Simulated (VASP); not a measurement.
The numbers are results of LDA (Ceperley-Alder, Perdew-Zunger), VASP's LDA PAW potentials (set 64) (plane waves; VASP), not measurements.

The input files of a VASP run:

**POSCAR**
```
NbC
1.0
  0.0000000000   2.2136093099   2.2136093099
  2.2136093099   0.0000000000   2.2136093099
  2.2136093099   2.2136093099   0.0000000000
Nb C
1 1
direct
  0.0000000000   0.0000000000   0.0000000000
  0.5000000000   0.5000000000   0.5000000000
```

### INCAR
```
# general
SYSTEM  = NbC
PREC    = Accurate
ENCUT   = 620
LREAL   = .FALSE.   # projection in real space or not
LASPH   = .TRUE.   # aspherical one-centre terms

# electronic loop
EDIFF   = 1E-6
NELM    = 100   # most electronic steps
ALGO    = Normal   # blocked Davidson
LMAXMIX = 4   # l cut-off of mixed one-centre charges

# smearing
ISMEAR  = 1   # Methfessel-Paxton
SIGMA   = 0.1   # width (eV)

# ions
IBRION  = 2
NSW     = 40   # most ionic steps
ISIF    = 3
EDIFFG  = -0.02   # ionic stop

# output
LWAVE   = .FALSE.
LCHARG  = .FALSE.
```

### KPOINTS
```
Automatic mesh
0
Gamma
14 14 14
0 0 0
```

POTCAR, in this order: Nb_sv C (LDA.64 set). Program: vasp_std.

Output

**OUTCAR**
```
 ion  position               nearest neighbor table
   1  0.000  0.000  0.000-   2 2.21   2 2.21   2 2.21   2 2.21   2 2.21   2 2.21
   2  0.500  0.500  0.500-   1 2.21   1 2.21   1 2.21   1 2.21   1 2.21   1 2.21
  LATTYP: Found a face centered cubic cell.
 ALAT       =     4.4272186198
 Subroutine PRICEL returns:
 Original cell was already a primitive cell.
 Subroutine GETGRP returns: Found 48 space group operations
The static configuration has the point symmetry O_h .
The dynamic configuration has the point symmetry O_h .
 Subroutine INISYM returns: Found 48 space group operations
 Subroutine IBZKPT returns following result:
 Found    104 irreducible k-points:

 Following reciprocal coordinates:
            Coordinates               Weight
  0.000000  0.000000  0.000000      1.000000
  0.071429  0.000000  0.000000      8.000000
  0.142857  0.000000  0.000000      8.000000
  0.214286  0.000000  0.000000      8.000000
  0.285714  0.000000  0.000000      8.000000
  0.357143  0.000000  0.000000      8.000000
  0.428571  0.000000  0.000000      8.000000
  0.500000  0.000000  0.000000      4.000000
  0.071429  0.071429  0.000000      6.000000
  0.142857  0.071429  0.000000     24.000000
  0.214286  0.071429  0.000000     24.000000
  0.285714  0.071429  0.000000     24.000000
  0.357143  0.071429  0.000000     24.000000
  0.428571  0.071429  0.000000     24.000000
  0.500000  0.071429  0.000000     24.000000
 -0.428571  0.071429  0.000000     24.000000
 -0.357143  0.071429  0.000000     24.000000
 -0.285714  0.071429  0.000000     24.000000
 -0.214286  0.071429  0.000000     24.000000
 -0.142857  0.071429  0.000000     24.000000
 -0.071429  0.071429  0.000000     12.000000
  0.142857  0.142857  0.000000      6.000000
  0.214286  0.142857  0.000000     24.000000
  0.285714  0.142857  0.000000     24.000000
...
```

### OSZICAR
```
       N       E                     dE             d eps       ncg     rms          rms(c)
DAV:   1     0.181502905726E+03    0.18150E+03   -0.10110E+04  2512   0.164E+03
DAV:   2    -0.139660581759E+02   -0.19547E+03   -0.18708E+03  2892   0.569E+02
DAV:   3    -0.257021649040E+02   -0.11736E+02   -0.11154E+02  3720   0.115E+02
DAV:   4    -0.263628752917E+02   -0.66071E+00   -0.64640E+00  3644   0.256E+01
DAV:   5    -0.264081212996E+02   -0.45246E-01   -0.45222E-01  4056   0.576E+00    0.135E+01
DAV:   6    -0.228021268823E+02    0.36060E+01   -0.19047E+01  4084   0.405E+01    0.400E+00
DAV:   7    -0.226605730451E+02    0.14155E+00   -0.75754E-01  3864   0.100E+01    0.252E+00
DAV:   8    -0.226487240541E+02    0.11849E-01   -0.11973E-01  3144   0.342E+00    0.674E-01
DAV:   9    -0.226458361324E+02    0.28879E-02   -0.24524E-02  3244   0.117E+00    0.301E-01
DAV:  10    -0.226460486371E+02   -0.21250E-03   -0.16813E-03  4248   0.508E-01    0.160E-01
DAV:  11    -0.226458973080E+02    0.15133E-03   -0.69341E-04  3024   0.202E-01    0.276E-02
DAV:  12    -0.226458984154E+02   -0.11074E-05   -0.31876E-05  4068   0.913E-02    0.810E-03
DAV:  13    -0.226458979391E+02    0.47629E-06   -0.16884E-06  2408   0.109E-02
   1 F= -.22645898E+02 E0= -.22645597E+02  d E =-.226459E+02
```

OUTCAR:
```
------------------------ aborting loop because EDIFF is reached ----------------------------------------
  FORCE on cell =-STRESS in cart. coord.  units (eV):
  Direction    XX          YY          ZZ          XY          YZ          ZX
  --------------------------------------------------------------------------------------
  Total       -0.0289355     -0.0289355     -0.0289355      0.0000000      0.0000000      0.0000000
  in kB       -2.1370231     -2.1370231     -2.1370231      0.0000000      0.0000000      0.0000000
  external PRESSURE =      -2.1370231 kB  Pullay stress =       0.0000000 kB
  volume of cell :       21.69
      direct lattice vectors                 reciprocal lattice vectors
     0.000000000  2.213609310  2.213609310    -0.225875450  0.225875450  0.225875450
     2.213609310  0.000000000  2.213609310     0.225875450 -0.225875450  0.225875450
     2.213609310  2.213609310  0.000000000     0.225875450  0.225875450 -0.225875450
  FREE ENERGIE OF THE ION-ELECTRON SYSTEM (eV)
  ---------------------------------------------------
  free  energy   TOTEN  =       -22.6458979391 eV

  energy  without entropy=      -22.6449942036  energy(sigma->0) =      -22.64559669

 reached required accuracy - stopping structural energy minimisation
```
(Selected blocks of OUTCAR.)

The compound is NbC in the rock salt structure. It was relaxed first. The electron count is odd and the run is not spin-polarised, which forces a metal.
